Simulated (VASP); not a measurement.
# LiY with BLYP + D3: from relaxation to properties, part 2 of 4

Wanted: the relaxed cell of LiY and its properties. The cell is invented: it takes the structure of COD entry 1524193, DyCu (space group 221 there), with all of its atoms replaced by other elements, volume scaled by an estimate. It may not be a known or stable phase. Left out of this account: 1 further run (elastic: elastic constants of a metal on too coarse a mesh).

VASP 6.6.1, plane waves and PAW; the level of theory is named at each step.

Still holding for the runs below: The k-mesh is coarse for a metal.

So far. Step 2 (Rough relaxation of the start cell): It ends with forces that vanish by symmetry and a pressure of 0.25 GPa. The relaxed cell has a = 3.688 Å (conventional setting).

## Step 3: Full relaxation (BLYP + D3)

Level of this step: BLYP with D3; plane waves and PAW (Y_sv, Li_sv); invented cell (VASP).

Properties are meant for the cell that this level of theory prefers, so cell and atoms are relaxed first (ISIF = 3) until forces and stress are small; EDIFFG sets the threshold.

INCAR reads:

```
SYSTEM = LiY
PREC = Accurate
ENCUT = 650
EDIFF = 1E-06
NELM = 100
ISMEAR = 0
SIGMA = 0.05
LREAL = .FALSE.
ALGO = Normal
GGA = B5
ALDAX = 1
AGGAX = 1
AGGAC = 1
ALDAC = 0
IVDW = 11
VDW_S6 = 1
VDW_S8 = 1.682
VDW_SR = 1.094
VDW_SR8 = 1
NBANDS = 13
LORBIT = 11
LWAVE = .FALSE.
LCHARG = .FALSE.
IBRION = 2
NSW = 60
ISIF = 3
EDIFFG = -0.01
```

POSCAR reads:

```
LiY
1.0
    3.6878923485      0.0000000000      0.0000000000
    0.0000000000      3.6878923485      0.0000000000
    0.0000000000      0.0000000000      3.6878923485
Y Li
1 1
Direct
    0.5000000000      0.5000000000      0.5000000000
    0.0000000000      0.0000000000      0.0000000000
```

KPOINTS reads:

```
Automatic mesh
0
Gamma
6 6 6
0 0 0
```

PAW data sets: Y_sv and Li_sv (PBE family, release 64).

Started as:

```sh
mpirun -np 1 vasp_std
```

What it wrote:

```text
[banner, memory and clock lines left out]
running    1 mpi-ranks, on    1 nodes
 distrk:  each k-point on    1 cores,    1 groups
 distr:  one band on    1 cores,    1 groups

 POSCAR found type information on POSCAR Y Li
 POSCAR found :  2 types and       2 ions
 [... a notice as in an earlier step ...]

 LDA part: xc-table for (Slater(with rela. corr.)+VWN5), standard interpolation
 POSCAR, INCAR and KPOINTS ok, starting setup
 FFT: planning ... GRIDC
 FFT: planning ... GRID_SOFT
 FFT: planning ... GRID
 WAVECAR not read
 entering main loop
       N       E                     dE             d eps       ncg     rms          rms(c)
DAV:   1     0.465559539319E+02    0.46556E+02   -0.68685E+03   520   0.117E+03
DAV:   2    -0.354363302711E+01   -0.50100E+02   -0.48520E+02   678   0.227E+02
DAV:   3    -0.718677718216E+01   -0.36431E+01   -0.35738E+01   833   0.381E+01
DAV:   4    -0.736873186965E+01   -0.18195E+00   -0.18171E+00   656   0.838E+00
DAV:   5    -0.737460341399E+01   -0.58715E-02   -0.58711E-02   786   0.126E+00    0.216E+01
DAV:   6    -0.686413002057E+01    0.51047E+00   -0.63887E-01   560   0.432E+00    0.139E+01
DAV:   7    -0.680747366550E+01    0.56656E-01   -0.95580E-01   741   0.474E+00    0.160E+00
DAV:   8    -0.679050764972E+01    0.16966E-01   -0.23011E-01   580   0.298E+00    0.895E-01
DAV:   9    -0.678760316572E+01    0.29045E-02   -0.32942E-02   605   0.115E+00    0.498E-01
DAV:  10    -0.678669947127E+01    0.90369E-03   -0.40810E-03   641   0.426E-01    0.758E-02
DAV:  11    -0.678675561388E+01   -0.56143E-04   -0.37200E-04   771   0.135E-01    0.486E-02
DAV:  12    -0.678674579213E+01    0.98218E-05   -0.72423E-05   640   0.662E-02    0.280E-02
DAV:  13    -0.678674759641E+01   -0.18043E-05   -0.68729E-06   669   0.204E-02    0.413E-03
DAV:  14    -0.678674759572E+01    0.69122E-09   -0.44294E-07   448   0.627E-03
   1 F= -.77021909E+01 E0= -.77015091E+01  d E =-.770219E+01
 curvature:   0.00 expect dE= 0.000E+00 dE for cont linesearch  0.000E+00
 trial: gam= 0.00000 g(F)=  0.000E+00 g(S)=  0.640E-04 ort = 0.000E+00 (trialstep = 0.100E+01)
 search vector abs. value=  0.640E-04
 bond charge predicted
       N       E                     dE             d eps       ncg     rms          rms(c)
DAV:   1    -0.678822834313E+01   -0.14807E-02   -0.90255E-03   800   0.616E-01    0.164E-01
DAV:   2    -0.678772802381E+01    0.50032E-03   -0.97586E-04   777   0.206E-01    0.660E-02
DAV:   3    -0.678766464115E+01    0.63383E-04   -0.52212E-04   810   0.110E-01    0.427E-02
DAV:   4    -0.678768888162E+01   -0.24240E-04   -0.23022E-05   679   0.349E-02    0.102E-02
DAV:   5    -0.678769579833E+01   -0.69167E-05   -0.19688E-05   812   0.176E-02    0.110E-02
DAV:   6    -0.678769897032E+01   -0.31720E-05   -0.20463E-06   688   0.107E-02    0.187E-03
DAV:   7    -0.678769918234E+01   -0.21202E-06   -0.38386E-07   414   0.346E-03
   2 F= -.77022520E+01 E0= -.77015808E+01  d E =-.611080E-04
 trial-energy change:   -0.000061  1 .order   -0.000050   -0.000064   -0.000037
 step:   1.3235(harm=  2.3333)  dis= 0.00000  next Energy=    -7.702258 (dE=-0.674E-04)
 reached required accuracy - stopping structural energy minimisation
```

Elapsed: 25 s, on 1 MPI rank of Intel Xeon 6975P-C (Granite Rapids), shared host; peak memory 0.2 GiB.

OUTCAR, selected parts (step 3):

```text
  LATTYP: Found a simple cubic cell.
 ALAT       =     3.6878923485

The static configuration has the point symmetry O_h .

 Found     20 irreducible k-points:

   k-points           NKPTS =     20   k-points in BZ     NKDIM =     20   number of bands    NBANDS=     13

   dimension x,y,z NGX =    32 NGY =   32 NGZ =   32
   dimension x,y,z NGXF=    64 NGYF=   64 NGZF=   64

   ENCUT  =  650.0 eV  47.77 Ry    6.91 a.u.   7.67  7.67  7.67*2*pi/ulx,y,z

   NELECT =      14.0000    total number of electrons

 Edisp (eV)   -0.91544

 E-fermi :   2.7193

 k-point     1 :       0.0000    0.0000    0.0000
  band No.  band energies     occupation
    ...
      4     -20.1930      2.00000
      5     -20.1930      2.00000
      6      -1.4988      2.00000
      7       2.6386      1.97749
      8       2.6386      1.97749
      9       6.3992      0.00000
     10       6.3992      0.00000
     11       6.3992      0.00000
     12       8.1640      0.00000
     13       8.1640      0.00000

 k-point     2 :       0.1667    0.0000    0.0000
  band No.  band energies     occupation
    ...
      3     -20.2504      2.00000
      4     -20.1879      2.00000
      5     -20.1879      2.00000
      6      -1.1650      2.00000
      7       2.7009      1.39637
      8       2.7691      0.15828
      9       5.6201      0.00000
     10       5.6201      0.00000
     11       6.4463      0.00000
     12       7.6225      0.00000
    ...

 Edisp (eV)   -0.91455

  Total       0.01700     0.01700     0.01700     0.00000     0.00000    -0.00000
  in kB       0.54183     0.54183     0.54183     0.00000     0.00000    -0.00000
  external pressure =        0.54 kB  Pullay stress =        0.00 kB

  energy-cutoff  :      650.00
  volume of cell :       50.27
      direct lattice vectors                 reciprocal lattice vectors
     3.690538696  0.000000000 -0.000000000     0.270963153  0.000000000 -0.000000000
    -0.000000000  3.690538696 -0.000000000    -0.000000000  0.270963153 -0.000000000
     0.000000000  0.000000000  3.690538696     0.000000000  0.000000000  0.270963153

 POSITION                                       TOTAL-FORCE (eV/Angst)
 -----------------------------------------------------------------------------------
      1.84527      1.84527      1.84527         0.000000      0.000000      0.000000
      0.00000      0.00000      0.00000        -0.000000     -0.000000      0.000000
 -----------------------------------------------------------------------------------
    total drift:                                0.000000     -0.000000     -0.000000

  FREE ENERGIE OF THE ION-ELECTRON SYSTEM (eV)
  ---------------------------------------------------
  free  energy   TOTEN  =        -7.7022520276 eV

  energy  without entropy=       -7.7009095772  energy(sigma->0) =       -7.70158080

 total charge
# of ion       s       p       d       f       tot
--------------------------------------------------
    1        2.282   6.205   0.885   0.005   9.376
    2        2.053   0.065   0.000   0.000   2.118
--------------------------------------------------
tot          4.335   6.270   0.885   0.005  11.494

[... 2 parts as in an earlier step ...]

[... 7 further parts left out ...]
```

Little changed from the start: no atom moved by 0.005 Å and no cell edge by 0.1 %.

Numbers from this step:

```yaml
irreducible_k_points: 20
free_energy_toten: -7.702 eV
energy_at_zero_smearing: -7.702 eV
fermi_energy: 2.719 eV
pressure: 0.05418 GPa
scf_cycles_over_all_ionic_steps: 21
```

It ends with forces that vanish by symmetry and a pressure of 0.05 GPa.

## Step 4: Density, ELF and potential (BLYP + D3)

The relaxed cell gets a fresh self-consistent run, on a basis set for its own volume, to fix the density and to check the remaining stress.

INCAR, as its differences from that of step 3:

```diff
@@ -22,6 +22,5 @@
 LWAVE = .FALSE.
-LCHARG = .FALSE.
-IBRION = 2
-NSW = 60
-ISIF = 3
-EDIFFG = -0.01
+LCHARG = .TRUE.
+ISIF = 2
+LELF = .TRUE.
+LVHAR = .TRUE.
```

POSCAR reads:

```
LiY
1.0
    3.6905386958      0.0000000000      0.0000000000
    0.0000000000      3.6905386958      0.0000000000
    0.0000000000      0.0000000000      3.6905386958
Y Li
1 1
Direct
    0.5000000000      0.5000000000      0.5000000000
    0.0000000000      0.0000000000      0.0000000000
```

KPOINTS is that of step 3.

Started as:

```sh
mpirun -np 1 vasp_std
```

What it wrote:

```text
[... set-up lines as in an earlier step ...]
 entering main loop
       N       E                     dE             d eps       ncg     rms          rms(c)
DAV:   1     0.509032382875E+02    0.50903E+02   -0.68469E+03   520   0.117E+03
DAV:   2    -0.301499452406E+01   -0.53918E+02   -0.52024E+02   649   0.220E+02
DAV:   3    -0.722308028765E+01   -0.42081E+01   -0.41276E+01   878   0.416E+01
DAV:   4    -0.737120647670E+01   -0.14813E+00   -0.14806E+00   675   0.774E+00
DAV:   5    -0.737684336375E+01   -0.56369E-02   -0.56365E-02   774   0.120E+00    0.215E+01
DAV:   6    -0.686581540315E+01    0.51103E+00   -0.64377E-01   583   0.432E+00    0.139E+01
DAV:   7    -0.680845837684E+01    0.57357E-01   -0.94241E-01   723   0.472E+00    0.158E+00
DAV:   8    -0.679134067037E+01    0.17118E-01   -0.22543E-01   570   0.297E+00    0.907E-01
DAV:   9    -0.678887593693E+01    0.24647E-02   -0.33925E-02   595   0.117E+00    0.598E-01
DAV:  10    -0.678769857353E+01    0.11774E-02   -0.45528E-03   633   0.439E-01    0.746E-02
DAV:  11    -0.678775701766E+01   -0.58444E-04   -0.39326E-04   766   0.139E-01    0.491E-02
DAV:  12    -0.678774776085E+01    0.92568E-05   -0.73053E-05   650   0.659E-02    0.252E-02
DAV:  13    -0.678774948690E+01   -0.17261E-05   -0.64834E-06   684   0.197E-02    0.577E-03
DAV:  14    -0.678774947027E+01    0.16627E-07   -0.66462E-07   462   0.788E-03
   1 F= -.77023023E+01 E0= -.77016313E+01  d E =-.134201E-02
```

Elapsed: 16 s, on 1 MPI rank; peak memory 0.2 GiB.

OUTCAR, selected parts (step 4):

```text
  LATTYP: Found a simple cubic cell.
 ALAT       =     3.6905386958

The static configuration has the point symmetry O_h .

 Found     20 irreducible k-points:

   NELECT =      14.0000    total number of electrons

 E-fermi :   2.7193

 k-point     1 :       0.0000    0.0000    0.0000
  band No.  band energies     occupation
    ...
      4     -20.1927      2.00000
      5     -20.1927      2.00000
      6      -1.4988      2.00000
      7       2.6386      1.97747
      8       2.6386      1.97747
      9       6.3993      0.00000
     10       6.3993      0.00000
     11       6.3993      0.00000
     12       8.1639      0.00000
     13       8.1639      0.00000

 k-point     2 :       0.1667    0.0000    0.0000
  band No.  band energies     occupation
    ...
      3     -20.2501      2.00000
      4     -20.1877      2.00000
      5     -20.1877      2.00000
      6      -1.1651      2.00000
      7       2.7009      1.39625
      8       2.7692      0.15817
      9       5.6202      0.00000
     10       5.6202      0.00000
     11       6.4465      0.00000
     12       7.6225      0.00000
    ...

 Edisp (eV)   -0.91455

  Total       0.01232     0.01232     0.01232     0.00000    -0.00000     0.00000
  in kB       0.39266     0.39266     0.39266     0.00000    -0.00000     0.00000
  external pressure =        0.39 kB  Pullay stress =        0.00 kB

  energy-cutoff  :      650.00
  volume of cell :       50.27
      direct lattice vectors                 reciprocal lattice vectors
     3.690538696  0.000000000  0.000000000     0.270963153  0.000000000  0.000000000
     0.000000000  3.690538696  0.000000000     0.000000000  0.270963153  0.000000000
     0.000000000  0.000000000  3.690538696     0.000000000  0.000000000  0.270963153

 POSITION                                       TOTAL-FORCE (eV/Angst)
 -----------------------------------------------------------------------------------
      1.84527      1.84527      1.84527         0.000000      0.000000      0.000000
      0.00000      0.00000      0.00000         0.000000      0.000000      0.000000
 -----------------------------------------------------------------------------------
    total drift:                                0.000000     -0.000000     -0.000000

  FREE ENERGIE OF THE ION-ELECTRON SYSTEM (eV)
  ---------------------------------------------------
  free  energy   TOTEN  =        -7.7023023155 eV

  energy  without entropy=       -7.7009603052  energy(sigma->0) =       -7.70163131

[... 6 parts as in an earlier step ...]

[... 6 further parts left out ...]
```

Numbers from this step:

```
SCF cycles : 14
pressure   : 0.03927 GPa
```

Valence electrons inside each PAW sphere by angular momentum. Sphere charges, by row:

```csv
atom,s (e),p (e),d (e),f (e),tot (e)
Y1,2.282,6.205,0.885,0.005,9.376
Li2,2.053,0.065,0,0,2.118
```

Valence density in the ac plane at fractional y = 0.000, with atoms of Li within 0.2 Å of it. It is the smooth field of the valence electrons, not physical close to the nuclei.

Ten steps, logarithmic in the rise over the least value, from '0' (0.07 × 1e0 e/Å³) to '9' (9.62 × 1e0 e/Å³), each cell a mean:
```
87300000000047
54100000000014
10000000000000
00000000000000
00000000000000
00000000000000
00000000000000
00000000000000
00000000000000
00000000000000
00000000000000
43000000000013
86300000000047
98400000000158
```
Columns run along a (3.7 Å), rows up along c (3.7 Å). Atoms in or near the plane, at fractional coordinates: Li at (0.00, 0.00).

ELF in the ac plane at fractional y = 0.000, with atoms of Li within 0.2 Å of it. It is the smooth field of the valence electrons, not physical close to the nuclei.

Ten even steps from '_' (0.29 × 1e-1) to '@' (9.11 × 1e-1), each cell a mean:
```
@@**____--**##%%##**::__..%%
--..__..==**######**--____..
______::++**********==..____
..::--++++++====++++++==--::
******++++==------==++******
######**==--::::::--++**####
%%####**==::....::--==**##%%
%%####**==--::..::--==**####
********++----::--==++******
::--==++++++======++++++==--
____..--++********++++::..__
..____..==**######**--______
@@++____--**######**::__..**
@@@@..__::**%%%%##**..__--@@
```
Columns run along a (3.7 Å), rows up along c (3.7 Å). Atoms in or near the plane, at fractional coordinates: Li at (0.00, 0.00).

Electrostatic potential energy in the ac plane at fractional y = 0.000, with atoms of Li within 0.2 Å of it. With pseudopotentials it is smooth inside the atoms' cores, unlike the true potential.

Ten even steps from '0' (-31 eV) to '9' (3 eV), each cell a mean:
```
01689999999740
35789999999874
77899999999887
89999999999999
99999999999999
99999999999999
99999999999999
99999999999999
99999999999999
99999999999999
88899999999988
56789999999876
02689999999751
00589999998730
```
Columns run along a (3.7 Å; values clipped at the 3rd and 97th percentile), rows up along c (3.7 Å). Atoms in or near the plane, at fractional coordinates: Li at (0.00, 0.00).

In this run the pressure is 0.04 GPa, small enough to go on.

(Part 2 of 4 ends here.)

[Lines on the potential files, build, host, timing and source positions are cut from VASP's logs without a mark.]

[Logs are printed without paths, hosts, clocks, repeated set-up lines and the standing remarks that a program may print on its own settings, such as how far it seeks lower states.]

[Hosts, paths, dates, database ids (printed as entryN), source tags and the programs' standing remarks are cut or masked in the printed files.]

[A measured line is paired with the nearest computed mode of its activity, which favours agreement.]

[In band tables of VASP the shares of atoms and orbitals are scaled to a sum of 1 inside the atoms' spheres.]
